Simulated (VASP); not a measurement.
## InAs(110): relaxation, ionisation energy and affinity

Aim: ionisation energy and electron affinity of InAs(110), from a slab and a bulk run lined up through core potentials.

Method: PBE; plane waves and PAW (In, As), in VASP 6.6.1.

## Step 1: The starting structure

It takes space group F-43m (No. 216, cubic). Conventional cell: a = 6.060 Å, b = 6.060 Å, c = 6.060 Å, α = 90.00°, β = 90.00°, γ = 90.00°. In has 4 As at 2.62 Å nearest. As has 4 In at 2.62 Å nearest. Farther neighbours are not listed.

## Step 2: Relaxing the bulk crystal

First cell and atoms are relaxed at a raised cutoff, so that later runs start from this functional's own cell.

The input, INCAR:

```
SYSTEM = InAs
PREC = Accurate
ENCUT = 350
EDIFF = 1E-06
NELM = 120
ISMEAR = 0
SIGMA = 0.03
LREAL = .FALSE.
ALGO = Normal
GGA = PE
NBANDS = 10
LORBIT = 11
LWAVE = .FALSE.
LCHARG = .FALSE.
KPAR = 4
IBRION = 2
NSW = 40
ISIF = 3
EDIFFG = -0.02
POTIM = 0.4
```

The input, POSCAR:

```
InAs
1.0
    0.0000000000      3.0300000000      3.0300000000
    3.0300000000      0.0000000000      3.0300000000
    3.0300000000      3.0300000000      0.0000000000
In As
1 1
Direct
    0.0000000000      0.0000000000      0.0000000000
    0.2500000000      0.2500000000      0.2500000000
```

The input, KPOINTS:

```
Automatic mesh
0
Gamma
5 5 5
0 0 0
```

Potentials, in the order of the species: In and As (PBE family, release 64).

Launch:

```bash
mpirun -np 4 vasp_std
```

Output:

```text
[banner, memory and clock lines left out]
running    4 mpi-ranks, on    1 nodes
 distrk:  each k-point on    1 cores,    4 groups
 distr:  one band on    1 cores,    1 groups

 POSCAR found type information on POSCAR InAs
 POSCAR found :  2 types and       2 ions
 LDA part: xc-table for (Slater+PW92), standard interpolation
 POSCAR, INCAR and KPOINTS ok, starting setup
 FFT: planning ... GRIDC
 FFT: planning ... GRID_SOFT
 FFT: planning ... GRID
 WAVECAR not read
 entering main loop
       N       E                     dE             d eps       ncg     rms          rms(c)
DAV:   1     0.148212408673E+02    0.14821E+02   -0.23741E+03   200   0.442E+02
DAV:   2    -0.701358082831E+01   -0.21835E+02   -0.21299E+02   272   0.787E+01
DAV:   3    -0.789849046886E+01   -0.88491E+00   -0.88391E+00   240   0.170E+01
DAV:   4    -0.790341862372E+01   -0.49282E-02   -0.49278E-02   232   0.151E+00
DAV:   5    -0.790344194931E+01   -0.23326E-04   -0.23325E-04   238   0.101E-01    0.489E+00
DAV:   6    -0.764713005525E+01    0.25631E+00   -0.51197E-01   208   0.246E+00    0.277E+00
DAV:   7    -0.759840507713E+01    0.48725E-01   -0.20365E-01   216   0.173E+00    0.775E-01
DAV:   8    -0.759633539003E+01    0.20697E-02   -0.12471E-02   212   0.552E-01    0.223E-01
DAV:   9    -0.759665433643E+01   -0.31895E-03   -0.55142E-04   256   0.144E-01    0.929E-02
DAV:  10    -0.759682101737E+01   -0.16668E-03   -0.18391E-04   218   0.789E-02    0.140E-02
DAV:  11    -0.759683479417E+01   -0.13777E-04   -0.38178E-05   240   0.282E-02    0.122E-02
DAV:  12    -0.759683483611E+01   -0.41945E-07   -0.65748E-06   214   0.115E-02
   1 F= -.75968348E+01 E0= -.75966497E+01  d E =-.759683E+01
 curvature:   0.00 expect dE= 0.000E+00 dE for cont linesearch  0.000E+00
 trial: gam= 0.00000 g(F)=  0.116E-46 g(S)=  0.146E+00 ort = 0.000E+00 (trialstep = 0.100E+01)
 search vector abs. value=  0.146E+00
 bond charge predicted
       N       E                     dE             d eps       ncg     rms          rms(c)
DAV:   1    -0.776344470914E+01   -0.16661E+00   -0.24624E+00   202   0.667E+00    0.163E+00
DAV:   2    -0.767693993275E+01    0.86505E-01   -0.18763E-01   200   0.192E+00    0.783E-01
DAV:   3    -0.765615112465E+01    0.20789E-01   -0.72306E-02   206   0.111E+00    0.230E-01
DAV:   4    -0.765395605028E+01    0.21951E-02   -0.55592E-03   204   0.291E-01    0.870E-02
DAV:   5    -0.765375580232E+01    0.20025E-03   -0.81127E-04   212   0.133E-01    0.912E-02
DAV:   6    -0.765375470759E+01    0.10947E-05   -0.15449E-05   216   0.258E-02    0.970E-02
DAV:   7    -0.765379316101E+01   -0.38453E-04   -0.40335E-05   216   0.289E-02    0.543E-02
DAV:   8    -0.765379620282E+01   -0.30418E-05   -0.98816E-06   212   0.139E-02    0.268E-02
DAV:   9    -0.765379565902E+01    0.54380E-06   -0.99402E-07   150   0.474E-03
   2 F= -.76537957E+01 E0= -.76536105E+01  d E =-.569608E-01
 trial-energy change:   -0.056961  1 .order   -0.060875   -0.145693    0.023943
 step:   0.8403(harm=  0.8589)  dis= 0.00000  next Energy=    -7.655724 (dE=-0.589E-01)
 bond charge predicted
       N       E                     dE             d eps       ncg     rms          rms(c)
DAV:   1    -0.765829776888E+01   -0.45016E-02   -0.63014E-02   202   0.109E+00    0.264E-01
DAV:   2    -0.765608341373E+01    0.22144E-02   -0.45448E-03   200   0.295E-01    0.127E-01
DAV:   3    -0.765555728330E+01    0.52613E-03   -0.19061E-03   204   0.180E-01    0.415E-02
DAV:   4    -0.765550808669E+01    0.49197E-04   -0.13283E-04   204   0.454E-02    0.169E-02
DAV:   5    -0.765550357821E+01    0.45085E-05   -0.22235E-05   210   0.219E-02    0.157E-02
DAV:   6    -0.765550355604E+01    0.22175E-07   -0.34550E-07   112   0.411E-03
   3 F= -.76555036E+01 E0= -.76553184E+01  d E =-.586687E-01
 curvature:  -0.42 expect dE=-0.475E-05 dE for cont linesearch -0.475E-05
 trial: gam=-0.00871 g(F)=  0.154E-47 g(S)=  0.112E-04 ort = 0.128E-02 (trialstep = 0.968E+00)
 search vector abs. value=  0.968E-09
 reached required accuracy - stopping structural energy minimisation
```

Run time: 9.4 s. Hardware: 4 MPI ranks of AMD EPYC 7R43, shared host; peak memory 0.51 GiB.

The logs omit lines about the potential files and the build; timing stands in the text.

From OUTCAR (step 2):

```text
ion  position               nearest neighbor table
   1  0.000  0.000  0.000-   2 2.62   2 2.62   2 2.62   2 2.62
   2  0.250  0.250  0.250-   1 2.62   1 2.62   1 2.62   1 2.62

  LATTYP: Found a face centered cubic cell.
 ALAT       =     6.0600000000

 Subroutine GETGRP returns: Found 24 space group operations
 (whereof 24 operations were pure point group operations)

The static configuration has the point symmetry T_d .

 Found     10 irreducible k-points:

   k-points           NKPTS =     10   k-points in BZ     NKDIM =     10   number of bands    NBANDS=     10

   dimension x,y,z NGX =    28 NGY =   28 NGZ =   28
   dimension x,y,z NGXF=    56 NGYF=   56 NGZF=   56

   ENCUT  =  350.0 eV  25.72 Ry    5.07 a.u.   6.54  6.54  6.54*2*pi/ulx,y,z

   NELECT =       8.0000    total number of electrons

 k-points in reciprocal lattice and weights: Automatic mesh
   0.00000000  0.00000000  0.00000000       0.008
   0.20000000  0.00000000  0.00000000       0.064
   0.40000000  0.00000000  0.00000000       0.064
   0.20000000  0.20000000  0.00000000       0.048
   0.40000000  0.20000000  0.00000000       0.192
  -0.40000000  0.20000000  0.00000000       0.192
  -0.20000000  0.20000000  0.00000000       0.096
   0.40000000  0.40000000  0.00000000       0.048
  -0.40000000  0.40000000  0.00000000       0.096
  -0.40000000  0.40000000  0.20000000       0.192

 average (electrostatic) potential at core
       1 -39.6824       2 -51.3626

 E-fermi :   2.6340

 k-point     1 :       0.0000    0.0000    0.0000
  band No.  band energies     occupation
      1      -8.7182      2.00000
      2       2.0492      2.00000
      3       2.6249      1.33334
      4       2.6249      1.33334
      5       2.6249      1.33333
      6       6.5078      0.00000
      7       6.5078      0.00000
      8       6.5078      0.00000
      9       9.8734      0.00000
     10      11.9472      0.00000

 k-point     2 :       0.2000    0.0000    0.0000
  band No.  band energies     occupation
      1      -8.4158      2.00000
      2      -0.3128      2.00000
      3       2.2604      2.00000
      4       2.2604      2.00000
      5       3.7039      0.00000
      6       7.0250      0.00000
      7       7.0250      0.00000
      8       7.0571      0.00000
      9      10.9613      0.00000
    ...

 k-point     3 :       0.4000    0.0000    0.0000
  band No.  band energies     occupation
      1      -7.7710      2.00000
      2      -2.3899      2.00000
      3       1.8176      2.00000
      4       1.8176      2.00000
      5       3.4882      0.00000
      6       7.2755      0.00000
      7       7.2755      0.00000
      8       9.0820      0.00000
      9      10.7633      0.00000
    ...

  Total        0.0139375      0.0139375      0.0139375      0.0000000      0.0000000     -0.0000000
  in kB        0.3719182      0.3719182      0.3719182      0.0000000      0.0000000     -0.0000000
  external PRESSURE =       0.3719182 kB  Pullay stress =       0.0000000 kB

  energy-cutoff  :      350.00
  volume of cell :       60.04
      direct lattice vectors                 reciprocal lattice vectors
    -0.000000000  3.107941596  3.107941596    -0.160878184  0.160878184  0.160878184
     3.107941596  0.000000000  3.107941596     0.160878184 -0.160878184  0.160878184
     3.107941596  3.107941596  0.000000000     0.160878184  0.160878184 -0.160878184

 POSITION                                       TOTAL-FORCE (eV/Angst)
 -----------------------------------------------------------------------------------
      0.00000      0.00000      0.00000        -0.000000     -0.000000     -0.000000
      1.55397      1.55397      1.55397         0.000000      0.000000      0.000000
 -----------------------------------------------------------------------------------
    total drift:                                0.000000      0.000000      0.000000

  FREE ENERGIE OF THE ION-ELECTRON SYSTEM (eV)
  ---------------------------------------------------
  free  energy   TOTEN  =        -7.6555035560 eV

  energy  without entropy=       -7.6551333265  energy(sigma->0) =       -7.65531844

 reached required accuracy - stopping structural energy minimisation

 total charge
# of ion       s       p       d       tot
------------------------------------------
    1        1.199   1.268   0.176   2.644
    2        1.227   1.526   0.015   2.768
--------------------------------------------------
tot          2.426   2.795   0.191   5.412

[... 3 further parts left out ...]
```

CONTCAR:

```
InAs
   1.00000000000000
    -0.0000000000000000    3.1079415959665653    3.1079415959665653
     3.1079415959665653    0.0000000000000000    3.1079415959665653
     3.1079415959665653    3.1079415959665653    0.0000000000000000
  In              As
     1     1
Direct
     0.0000000000000000    0.0000000000000000    0.0000000000000000
     0.2500000000000000    0.2500000000000000    0.2500000000000000
```

The data set In keeps the semicore shell frozen, which is cheaper and a little less accurate. The run keeps the 24 symmetry operations of its start, so it cannot find a distortion of lower symmetry.

Relaxation path:

| step | energy less that of the first step (eV) | largest force (eV/Å) | pressure (GPa) | volume (Å³) |
| --- | --- | --- | --- | --- |
| 1 | 0.0000 | 0.0000 | 4.57 | 55.64 |
| 2 | -0.0570 | 0.0000 | -0.69 | 60.90 |
| 3 | -0.0587 | 0.0000 | 0.04 | 60.04 |

| conventional cell, symmetrised | before | after | change |
| --- | --- | --- | --- |
| a (Å) | 6.060 | 6.216 | +2.6 % |
| b (Å) | 6.060 | 6.216 | +2.6 % |
| c (Å) | 6.060 | 6.216 | +2.6 % |
| volume (Å³/atom) | 27.82 | 30.02 | +7.9 % |

The relaxed structure:

```xyz
2
Lattice="0.0000 3.1079 3.1079 3.1079 0.0000 3.1079 3.1079 3.1079 0.0000" Properties=species:S:1:pos:R:3 pbc="T T T"
In    0.0000    0.0000    0.0000
As    1.5540    1.5540    1.5540
```

Numbers from this step:

```yaml
electronic_cycles: 27
electrons: 8
free_energy_toten: -7.656 eV
energy_at_zero_smearing: -7.655 eV
fermi_energy: 2.634 eV
```

The run ended after 3 ionic steps, 0.059 eV below its first step, once forces and stress met EDIFFG = -0.02.

## Step 3: Relax the host again, on a new basis

The volume changed by more than 5 %, so the plane waves of the start no longer fit; a second relaxation removes that error.

INCAR: that of step 2 with these lines changed.

```diff
@@ -16,3 +16,3 @@
 IBRION = 2
-NSW = 40
+NSW = 30
 ISIF = 3
```

The input, POSCAR:

```
InAs
1.0
    0.0000000000      3.1079415960      3.1079415960
    3.1079415960      0.0000000000      3.1079415960
    3.1079415960      3.1079415960      0.0000000000
In As
1 1
Direct
    0.0000000000      0.0000000000      0.0000000000
    0.2500000000      0.2500000000      0.2500000000
```

KPOINTS is that of step 2.

Launch:

```bash
mpirun -np 4 vasp_std
```

Output:

```text
[... set-up lines as in an earlier step ...]
 entering main loop
       N       E                     dE             d eps       ncg     rms          rms(c)
DAV:   1     0.139122914004E+02    0.13912E+02   -0.25034E+03   200   0.450E+02
DAV:   2    -0.710961269753E+01   -0.21022E+02   -0.20205E+02   294   0.760E+01
DAV:   3    -0.792472585041E+01   -0.81511E+00   -0.81391E+00   238   0.166E+01
DAV:   4    -0.792957412675E+01   -0.48483E-02   -0.48475E-02   234   0.152E+00
DAV:   5    -0.792959580138E+01   -0.21675E-04   -0.21675E-04   224   0.959E-02    0.430E+00
DAV:   6    -0.769470882403E+01    0.23489E+00   -0.52003E-01   210   0.242E+00    0.241E+00
DAV:   7    -0.765658276945E+01    0.38126E-01   -0.19998E-01   228   0.167E+00    0.713E-01
DAV:   8    -0.765523481631E+01    0.13480E-02   -0.15726E-02   214   0.588E-01    0.205E-01
DAV:   9    -0.765544871023E+01   -0.21389E-03   -0.12756E-03   228   0.179E-01    0.106E-01
DAV:  10    -0.765564649794E+01   -0.19779E-03   -0.27300E-04   224   0.925E-02    0.176E-02
DAV:  11    -0.765566706866E+01   -0.20571E-04   -0.63745E-05   242   0.363E-02    0.186E-02
DAV:  12    -0.765566788672E+01   -0.81806E-06   -0.87329E-06   222   0.129E-02
   1 F= -.76556679E+01 E0= -.76554828E+01  d E =-.765567E+01
 curvature:   0.00 expect dE= 0.000E+00 dE for cont linesearch  0.000E+00
 trial: gam= 0.00000 g(F)=  0.467E-48 g(S)=  0.949E-05 ort = 0.000E+00 (trialstep = 0.100E+01)
 search vector abs. value=  0.949E-05
 reached required accuracy - stopping structural energy minimisation
```

Run time: 4 s. Hardware: 4 MPI ranks; peak memory 0.47 GiB; 13 s of CPU time.

Parts of OUTCAR (step 3):

```text
  LATTYP: Found a face centered cubic cell.
 ALAT       =     6.2158831920

The static configuration has the point symmetry T_d .

 Found     10 irreducible k-points:

   ENCUT  =  350.0 eV  25.72 Ry    5.07 a.u.   6.70  6.70  6.70*2*pi/ulx,y,z

   NELECT =       8.0000    total number of electrons

 E-fermi :   2.6340

 k-point     1 :       0.0000    0.0000    0.0000
  band No.  band energies     occupation
      1      -8.7183      2.00000
      2       2.0487      2.00000
      3       2.6249      1.33334
      4       2.6249      1.33334
      5       2.6249      1.33332
      6       6.5078      0.00000
      7       6.5078      0.00000
      8       6.5078      0.00000
      9       9.8706      0.00000
     10      11.9475      0.00000

 k-point     2 :       0.2000    0.0000    0.0000
  band No.  band energies     occupation
      1      -8.4159      2.00000
      2      -0.3131      2.00000
      3       2.2604      2.00000
      4       2.2604      2.00000
      5       3.7035      0.00000
      6       7.0250      0.00000
      7       7.0250      0.00000
      8       7.0563      0.00000
      9      10.9610      0.00000
    ...

  Total        0.0128036      0.0128036      0.0128036     -0.0000000      0.0000000     -0.0000000
  in kB        0.3416602      0.3416602      0.3416602     -0.0000000      0.0000000     -0.0000000
  external PRESSURE =       0.3416602 kB  Pullay stress =       0.0000000 kB

  energy-cutoff  :      350.00
  volume of cell :       60.04
      direct lattice vectors                 reciprocal lattice vectors
     0.000000000  3.107941596  3.107941596    -0.160878184  0.160878184  0.160878184
     3.107941596  0.000000000  3.107941596     0.160878184 -0.160878184  0.160878184
     3.107941596  3.107941596  0.000000000     0.160878184  0.160878184 -0.160878184

  FREE ENERGIE OF THE ION-ELECTRON SYSTEM (eV)
  ---------------------------------------------------
  free  energy   TOTEN  =        -7.6556678867 eV

  energy  without entropy=       -7.6552976571  energy(sigma->0) =       -7.65548277

 total charge
# of ion       s       p       d       tot
------------------------------------------
    1        1.199   1.268   0.176   2.643
    2        1.227   1.526   0.015   2.769
--------------------------------------------------
tot          2.426   2.795   0.191   5.412

[... 6 parts as in an earlier step ...]

[... 6 further parts left out ...]
```

Little changed from the start: no atom moved by 0.005 Å and no cell edge by 0.1 %.

This step gave:

| Quantity | Value |
| --- | --- |
| electronic cycles | 12 |

The start already met the threshold, so nothing moved.

## Step 4: Band edges of the bulk

A static bulk run at the slab's cutoff gives the band edges and the core potentials that tie them to the slab.

The input, INCAR:

```
SYSTEM = InAs
PREC = Normal
ENCUT = 320
EDIFF = 1E-06
NELM = 120
ISMEAR = 0
SIGMA = 0.03
LREAL = .FALSE.
ALGO = Normal
GGA = PE
NBANDS = 10
LORBIT = 11
LWAVE = .FALSE.
LCHARG = .FALSE.
KPAR = 4
```

POSCAR is that of step 3.

The input, KPOINTS:

```
Automatic mesh
0
Gamma
12 12 12
0 0 0
```

Launch:

```bash
mpirun -np 4 vasp_std
```

Output:

```text
[... set-up lines as in an earlier step ...]
 entering main loop
       N       E                     dE             d eps       ncg     rms          rms(c)
DAV:   1     0.122369364417E+02    0.12237E+02   -0.22897E+03  1448   0.409E+02
DAV:   2    -0.713271982428E+01   -0.19370E+02   -0.18816E+02  1874   0.738E+01
DAV:   3    -0.795835844523E+01   -0.82564E+00   -0.82462E+00  1742   0.161E+01
DAV:   4    -0.796306114939E+01   -0.47027E-02   -0.47023E-02  1686   0.145E+00
DAV:   5    -0.796308490956E+01   -0.23760E-04   -0.23760E-04  1750   0.102E-01    0.429E+00
DAV:   6    -0.773624303358E+01    0.22684E+00   -0.51249E-01  1514   0.238E+00    0.241E+00
DAV:   7    -0.769968072174E+01    0.36562E-01   -0.18744E-01  1612   0.161E+00    0.712E-01
DAV:   8    -0.769813990576E+01    0.15408E-02   -0.14789E-02  1552   0.568E-01    0.200E-01
DAV:   9    -0.769836486286E+01   -0.22496E-03   -0.12257E-03  1692   0.174E-01    0.100E-01
DAV:  10    -0.769853075656E+01   -0.16589E-03   -0.24703E-04  1556   0.863E-02    0.170E-02
DAV:  11    -0.769855051767E+01   -0.19761E-04   -0.59041E-05  1726   0.360E-02    0.191E-02
DAV:  12    -0.769855120229E+01   -0.68462E-06   -0.71496E-06  1590   0.115E-02
   1 F= -.76985512E+01 E0= -.76985378E+01  d E =-.268097E-04
```

Wall time 6.2 s (4 MPI ranks); peak memory 0.44 GiB; 21 s of CPU time.

OUTCAR, selected parts (step 4):

```text
The static configuration has the point symmetry T_d .

 Found     72 irreducible k-points:

   k-points           NKPTS =     72   k-points in BZ     NKDIM =     72   number of bands    NBANDS=     10

   dimension x,y,z NGX =    20 NGY =   20 NGZ =   20
   dimension x,y,z NGXF=    40 NGYF=   40 NGZF=   40

   ENCUT  =  320.0 eV  23.52 Ry    4.85 a.u.   6.41  6.41  6.41*2*pi/ulx,y,z

   NELECT =       8.0000    total number of electrons

 E-fermi :   2.6160

 k-point     1 :       0.0000    0.0000    0.0000
  band No.  band energies     occupation
      1      -8.7367      2.00000
      2       2.0376      2.00000
      3       2.6068      1.33357
      4       2.6068      1.33357
      5       2.6068      1.33343
      6       6.5032      0.00000
      7       6.5032      0.00000
      8       6.5032      0.00000
      9       9.8585      0.00000
     10      11.9412      0.00000

 k-point     2 :       0.0833    0.0000    0.0000
  band No.  band energies     occupation
      1      -8.6821      2.00000
      2       1.2158      2.00000
      3       2.5280      1.99997
      4       2.5280      1.99997
      5       3.2181      0.00000
      6       6.5088      0.00000
      7       6.6237      0.00000
      8       6.6237      0.00000
      9      10.2666      0.00000
    ...

  Total       -0.0450381     -0.0450381     -0.0450381     -0.0000000     -0.0000000     -0.0000000
  in kB       -1.2018280     -1.2018280     -1.2018280     -0.0000000     -0.0000000     -0.0000000
  external PRESSURE =      -1.2018280 kB  Pullay stress =       0.0000000 kB

  energy-cutoff  :      320.00
  volume of cell :       60.04
      direct lattice vectors                 reciprocal lattice vectors
     0.000000000  3.107941596  3.107941596    -0.160878184  0.160878184  0.160878184
     3.107941596  0.000000000  3.107941596     0.160878184 -0.160878184  0.160878184
     3.107941596  3.107941596  0.000000000     0.160878184  0.160878184 -0.160878184

 POSITION                                       TOTAL-FORCE (eV/Angst)
 -----------------------------------------------------------------------------------
      0.00000      0.00000      0.00000        -0.000000      0.000000     -0.000000
      1.55397      1.55397      1.55397         0.000000     -0.000000      0.000000
 -----------------------------------------------------------------------------------
    total drift:                                0.000000      0.000000      0.000001

  FREE ENERGIE OF THE ION-ELECTRON SYSTEM (eV)
  ---------------------------------------------------
  free  energy   TOTEN  =        -7.6985512023 eV

  energy  without entropy=       -7.6985243925  energy(sigma->0) =       -7.69853780

 total charge
# of ion       s       p       d       tot
------------------------------------------
    1        1.203   1.266   0.175   2.644
    2        1.230   1.519   0.015   2.765
--------------------------------------------------
tot          2.432   2.786   0.190   5.409

[... 3 parts as in an earlier step ...]

[... 6 further parts left out ...]
```

This step gave:

```yaml
free_energy_toten: -7.699 eV
fermi_energy: 2.616 eV
metallic: yes
```

The run ends at a pressure of -0.12 GPa.

[end of part 1 of 3]

[Lines on the potential files, build, host, timing and source positions are cut from VASP's logs without a mark.]

[Logs are printed without paths, hosts, clocks, repeated set-up lines and the standing remarks that a program may print on its own settings, such as how far it seeks lower states.]

[Hosts, paths, dates, database ids (printed as entryN), source tags and the programs' standing remarks are cut or masked in the printed files.]

[Runs that stopped without an error message from VASP are left out.]

[In band tables of VASP the shares of atoms and orbitals are scaled to a sum of 1 inside the atoms' spheres.]
